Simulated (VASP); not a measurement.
Input for VASP

**POSCAR**
```
TiSe2
1.0
  1.7370218490  -3.0086101630   0.0000000000
  1.7370218490   3.0086101630   0.0000000000
  0.0000000000   0.0000000000   6.0235941790
Ti Se
1 2
Direct
  0.0000000000   0.0000000000   0.0000000000
  0.3333330000   0.6666670000   0.2568247529
  0.6666670000   0.3333330000   0.7431752471
```

INCAR:
```
LREAL = .FALSE.
EDIFF = 1E-6   # SCF stop (eV)
SYSTEM = TiSe2
IBRION = 2   # conjugate gradients
SIGMA = 0.1   # width (eV)
ALGO = Normal
LWAVE = .FALSE.
PREC = Accurate
EDIFFG = -0.02
LMIXTAU = .TRUE.
ISMEAR = 1   # Methfessel-Paxton
NSW = 60   # most ionic steps
NELM = 100
LCHARG = .FALSE.
ISIF = 3   # ions, shape and volume
LMAXMIX = 4   # l cut-off of mixed one-centre charges
ENCUT = 520
METAGGA = R2SCAN
LASPH = .TRUE.   # aspherical one-centre terms
```

File KPOINTS:
```
Regular mesh
0
G
 9 9 5
0 0 0
```

POTCAR, in this order: Ti_sv Se (PBE.64 set). Program: vasp_std.

Problem. Translate this r2SCAN calculation to the unnamed code.

Solution. One equivalent input (not run):
Unnamed-code input:
```yaml
crystal:
  lattice:
    - [1.7370218, -3.0086102, 0.0000000]
    - [1.7370218, 3.0086102, 0.0000000]
    - [0.0000000, 0.0000000, 6.0235942]
  atoms:
    - { symbol: Ti, position: [0.0000000, 0.0000000, 0.0000000] }
    - { symbol: Se, position: [0.3333330, 0.6666670, 0.2568248] }
    - { symbol: Se, position: [0.6666670, 0.3333330, 0.7431752] }
kpoints:
  mp_grid: { grid: [9, 9, 5] }
hamiltonian:
  xc: r2scan
  pseudopotentials: { kind: paw }
scf:
  occupations: { method: methfessel_paxton, width: 0.1 }
  max_iter: 100
relax:
  max_steps: 60
  f_tol: 0.02
  cell: {}
output: { forces: true, stress: true, eigenvalues: true }
```
The two are equivalent in intent, not identical: each code has its own PAW files, so the cut-off isn't converted (ENCUT is set for VASP's; basis.ecutwfc is left out, and the unnamed code then takes the one that its files recommend); the unnamed code stops its SCF on the density residual and VASP on the energy change (EDIFF).

The compound is TiSe2 in the 1T layered structure. This run relaxes it. Symmetry was kept, so distortions that lower it aren't found. The start is the result of an earlier pass.
